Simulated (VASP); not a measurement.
Computed with PBE GGA, VASP's PBE PAW potentials (set 64) (plane waves; VASP).

VASP input:

**KPOINTS**
```
Automatic mesh
0
Gamma
10 10 6
0 0 0
```

### INCAR
```
# general
SYSTEM  = MnAs
PREC    = Accurate
ENCUT   = 480
LREAL   = .FALSE.
LASPH   = .TRUE.

# electronic loop
EDIFF   = 1E-7
NELM    = 100
ALGO    = Normal
LMAXMIX = 4

# smearing
ISMEAR  = 1
SIGMA   = 0.1

# functional
GGA     = PE

# spin
ISPIN   = 2
MAGMOM  = 2.9 2.9 -0.1 -0.1

# ions
IBRION  = 2
NSW     = 30
ISIF    = 2
EDIFFG  = -0.01

# output
LWAVE   = .FALSE.
LCHARG  = .FALSE.
LORBIT  = 10
```

### POSCAR
```
MnAs
1.0
  1.8140219148  -3.1419776527   0.0000000000
  1.8140219148   3.1419776527   0.0000000000
  0.0000000000   0.0000000000   5.4965676819
Mn As
2 2
Cart
  0.0000000000   0.0000000000   2.7482838410
  0.0000000000   0.0000000000   0.0000000000
  1.8140219148   1.0473279789   1.3741419205
  1.8140219148  -1.0473279789   4.1224257614
```

POTCAR, in this order: Mn_pv As (PBE.64 set). Program: vasp_std.

Problem. Predict the energy per atom (σ→0), cell moment, band gap (on the k-mesh).

Solution. 
| Quantity | Result |
|---|---|
| energy per atom (σ→0) | -7067 meV/atom |
| cell moment | 5.51 μB |
| band gap (on the k-mesh) | none (metal, semimetal or under 0.01 eV) |

### OSZICAR
```
...
DAV:  12    -0.282694863136E+02   -0.57092E-04   -0.47987E-04  6891   0.179E-01    0.510E-02
DAV:  13    -0.282694753924E+02    0.10921E-04   -0.68096E-05  6125   0.553E-02    0.257E-02
DAV:  14    -0.282694753502E+02    0.42210E-07   -0.16464E-05  6171   0.354E-02    0.692E-03
DAV:  15    -0.282694743271E+02    0.10231E-05   -0.13661E-06  5836   0.830E-03    0.328E-03
DAV:  16    -0.282694732917E+02    0.10354E-05   -0.20198E-07  4327   0.306E-03    0.139E-03
DAV:  17    -0.282694730862E+02    0.20547E-06   -0.40946E-08  2873   0.143E-03    0.486E-04
DAV:  18    -0.282694731672E+02   -0.81031E-07   -0.88907E-09  2847   0.745E-04
   1 F= -.28269473E+02 E0= -.28269422E+02  d E =-.282695E+02  mag=     5.5103
```

The compound is MnAs in the NiAs type structure. This cell was strained or had an atom moved on purpose.
